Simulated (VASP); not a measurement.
Input:

```
CELL_PARAMETERS angstrom
      0.00000     2.17875     2.17875
      2.17875     0.00000     2.17875
      2.17875     2.17875     0.00000
ATOMIC_POSITIONS crystal
  N  0.50000 0.50000 0.50000
  W  0.00000 0.00000 0.00000
```

Computed with PBE GGA, VASP's PBE PAW potentials (set 64) (plane waves; VASP 6.6.1). Settings: 500 eV cut-off, 9×9×9 Γ-centred mesh, Gaussian smearing of 0.050 eV, potentials N W_sv.

Unless said otherwise, spin-orbit coupling is left out, though it shifts the bands of the heavy elements here.

Problem. What does the run give for the energy per atom (σ→0), band gap (on the k-mesh) with the smallest direct gap where there is one?

Solution. 
The band gap (on the k-mesh) is none (metal, semimetal or under 0.01 eV). The energy per atom (σ→0) comes out as -10.311 eV/atom.

Only differences to runs with the same potentials and settings are physical.

The structure comes from a measured WN entry (Fm-3m) of the Crystallography Open Database, whose conditions weren't checked. It was relaxed first, which changed the volume by +17 %. The electron count is odd and the run is not spin-polarised, which forces a metal. VASP warned that the highest band is occupied, so more bands are needed.
